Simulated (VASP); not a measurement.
# ZnS in VASP: notebook, part 2 of 2

VASP 6.6.1. Earlier steps stand in the parts before.

### 3 Relaxation of the atoms, PBE+D3(BJ)

Contents of INCAR:

```
  ALGO = Normal
  DIPOL = 0.5 0.5 0.500
  EDIFF = 1E-6
  EDIFFG = -0.01
  ENCUT = 520
  GGA = PE
  IBRION = 2
  IDIPOL = 3
  ISIF = 2
  ISMEAR = 0
  IVDW = 12
  LASPH = True
  LCHARG = False
  LDIPOL = True
  LREAL = False
  LWAVE = False
  NELM = 100
  NSW = 70
  PREC = Accurate
  SIGMA = 0.02
```

Contents of KPOINTS:

```
k-points
0
Gamma
  6 6 1
```

Contents of POSCAR:

```
ZnS
1.0
    3.8699331670      0.0000000000      0.0000000000
   -1.9349665835      3.3514604335      0.0000000000
    0.0000000000      0.0000000000     32.6074588699
Zn S
2 2
Selective dynamics
Direct
    0.3333333333      0.6666666667      0.4493980808  F F T
    0.3333333333      0.6666666667      0.5506591061  F F T
    0.6666666667      0.3333333333      0.4493408939  T T T
    0.6666666667      0.3333333333      0.5506019192  T T T
```

Potentials or basis: VASP PAW PBE potentials, release 64 (Zn, S).

On the command line:

```bash
cat potpaw_PBE.64/Zn/POTCAR potpaw_PBE.64/S/POTCAR > POTCAR
mpirun -np 1 vasp_std > vasp.out
```

OUTCAR:

```text
EDIFF = 1E-6
   EDIFFG = -0.01
   ENCUT = 520
   GGA = PE
   IBRION = 2
   ISIF = 2
   ISMEAR = 0
   IVDW = 12
   LASPH = True
   LREAL = False
   NELM = 100
   NSW = 70
   PREC = Accurate
 IVDW          = 12

 ion  position               nearest neighbor table
   1  0.333  0.667  0.449-   3 2.23   3 2.23   3 2.23
   2  0.333  0.667  0.551-   4 2.23   4 2.23   4 2.23
   3  0.667  0.333  0.449-   1 2.23   1 2.23   1 2.23
   4  0.667  0.333  0.551-   2 2.23   2 2.23   2 2.23

  LATTYP: Found a hexagonal cell.
 ALAT       =     3.8699331670
 C/A-ratio  =     8.4258454766

  Lattice vectors:

 A1 = (   3.8699331670,   0.0000000000,   0.0000000000)
 A2 = (  -1.9349665835,   3.3514604335,   0.0000000000)
 A3 = (   0.0000000000,   0.0000000000,  32.6074588699)

Analysis of symmetry for initial positions (statically):
=====================================================================
 Subroutine PRICEL returns:
 Original cell was already a primitive cell.

 Routine SETGRP: Setting up the symmetry group for a
 hexagonal supercell.

 Subroutine GETGRP returns: Found  6 space group operations
[... 292 lines left out ...]

[... ionic steps 4 to 9 ...]

--------------------------------------- Ionic step       10  -------------------------------------------

 number of electron      36.0000008 magnetization

------------------------ aborting loop because EDIFF is reached ----------------------------------------
[... 79 lines left out ...]
--------------------------------------- Ionic step       12  -------------------------------------------

 number of electron      35.9999997 magnetization

 dipolmoment           0.000000      0.000000      0.000267 electrons x Angstroem

 Free energy of the ion-electron system (eV)
  ---------------------------------------------------
  ext. energy  EPLUGINS =         0.00000000
  ---------------------------------------------------
  free energy    TOTEN  =       -12.74408215 eV

  energy without entropy =      -12.74408215  energy(sigma->0) =      -12.74408215

 E-fermi :  -4.3632     XC(G=0):  -2.3087

 val. band max:       -4.4992938531   @ k =   0.3333   0.3333   0.0000
 cond. band min:      -2.2828950309   @ k =   0.0000   0.0000   0.0000
 fundamental gap:      2.2163988222
 Fermi energy:        -4.3632380561

 k-point     1 :       0.0000    0.0000    0.0000
  band No.  band energies     occupation
      1     -16.8278      2.00000
      2     -16.7608      2.00000
      3     -10.9189      2.00000
      4     -10.9189      2.00000
      5     -10.9143      2.00000
      6     -10.9142      2.00000
[... 164 lines left out ...]
     21       1.8083      0.00000
     22       2.4336      0.00000

------------------------ aborting loop because EDIFF is reached ----------------------------------------

 vacuum level on the upper side and lower side of the slab       (xc-potential included)        -0.004        -0.007

 Edisp (eV)   -0.68043

 E8    (eV) :    -0.2755

  FORCE on cell =-STRESS in cart. coord.  units (eV):
  Direction    XX          YY          ZZ          XY          YZ          ZX
  --------------------------------------------------------------------------------------
  -------------------------------------------------------------------------------------
  Total      -0.10225    -0.10225    -0.01236    -0.00000     0.00000     0.00000
  in kB      -0.38736    -0.38736    -0.04684    -0.00000     0.00000     0.00000
  external pressure =       -0.27 kB  Pullay stress =        0.00 kB
[... 19 lines left out ...]
  FREE ENERGIE OF THE ION-ELECTRON SYSTEM (eV)
  ---------------------------------------------------
  free  energy   TOTEN  =       -13.4245166770 eV

  energy  without entropy=      -13.4245166770  energy(sigma->0) =      -13.42451668

 reached required accuracy - stopping structural energy minimisation

 vacuum level on the upper side and lower side of the slab         1.440         1.437
```

OSZICAR:

```text
N       E                     dE             d eps       ncg     rms          rms(c)
DAV:   1     0.220196525849E+03    0.22020E+03   -0.13635E+04   324   0.125E+03
DAV:   2     0.187278581736E+02   -0.20147E+03   -0.19775E+03   396   0.262E+02
DAV:   3    -0.125188966712E+02   -0.31247E+02   -0.31109E+02   384   0.979E+01
[... 171 lines left out ...]
DAV:   4    -0.127440876923E+02    0.62353E-04   -0.19544E-04   416   0.143E-01    0.111E-01
DAV:   5    -0.127440637788E+02    0.23913E-04   -0.20085E-04   408   0.900E-02    0.420E-02
DAV:   6    -0.127440790291E+02   -0.15250E-04   -0.59615E-05   390   0.431E-02    0.135E-02
DAV:   7    -0.127440812021E+02   -0.21730E-05   -0.40160E-06   344   0.115E-02    0.161E-02
DAV:   8    -0.127440821543E+02   -0.95223E-06   -0.64660E-07   244   0.486E-03
  12 F= -.13424517E+02 E0= -.13424517E+02  d E =-.436535E-02
```

CONTCAR:

```text
ZnS
   1.00000000000000
     3.8699331670000001    0.0000000000000000    0.0000000000000000
    -1.9349665835000001    3.3514604334999998    0.0000000000000000
     0.0000000000000000    0.0000000000000000   32.6074588699000003
  Zn              S
     2     2
Selective dynamics
Direct
     0.3333333332999970    0.6666666667000030    0.4379373822198293   F   F   T
     0.3333333332999970    0.6666666667000030    0.5620455248892275   F   F   T
     0.6666666667000030    0.3333333332999970    0.4372622848909359   T   T   T
     0.6666666667000030    0.3333333332999970    0.5627548080000075   T   T   T

  0.00000000E+00  0.00000000E+00  0.00000000E+00
  0.00000000E+00  0.00000000E+00  0.00000000E+00
  0.00000000E+00  0.00000000E+00  0.00000000E+00
  0.00000000E+00  0.00000000E+00  0.00000000E+00
```

It took 22 min on 1 thread of AMD EPYC 7R43 (Zen 3), shared host; peak memory 0.57 GiB.

What came out:

* Free energy: -13.4245 eV
* Energy gained by relaxing: 50.6 meV/atom
* Ionic steps: 12
* Band gap on the k mesh: 2.22 eV, indirect (least direct gap 2.33 eV)
* Dispersion energy per atom: -0.170 eV

The path:
| step | energy change (eV) | largest force on free atoms (eV/Å) | pressure (GPa) |
| --- | --- | --- | --- |
| 1 | 0.0000 | 0.5908 | 0.25 |
| 2 | -0.0342 | 0.5055 | 0.21 |
| 3 | -0.1093 | 0.2987 | 0.11 |
| 4 | -0.1724 | 0.1151 | -0.07 |
| 5 | -0.1749 | 0.1250 | -0.11 |
| 6 | -0.1751 | 0.1290 | -0.12 |
| 7 | -0.1802 | 0.1134 | -0.09 |
| 8 | -0.1910 | 0.0665 | -0.05 |
| 9 | -0.1979 | 0.0545 | -0.01 |
| 10 | -0.1999 | 0.0401 | -0.02 |
| 11 | -0.2019 | 0.0183 | -0.02 |
| 12 | -0.2022 | 0.0082 | -0.03 |

Final structure:
```cif
data_structure
_symmetry_space_group_name_H-M 'P 1'
_symmetry_Int_Tables_number 1
_cell_length_a 3.8699
_cell_length_b 3.8699
_cell_length_c 32.6075
_cell_angle_alpha 90.000
_cell_angle_beta 90.000
_cell_angle_gamma 120.000
_cell_volume 422.92
loop_
_atom_site_label
_atom_site_type_symbol
_atom_site_fract_x
_atom_site_fract_y
_atom_site_fract_z
_atom_site_occupancy
Zn1 Zn 0.33333 0.66667 0.43794 1
Zn2 Zn 0.33333 0.66667 0.56205 1
S1 S 0.66667 0.33333 0.43726 1
S2 S 0.66667 0.33333 0.56275 1
```
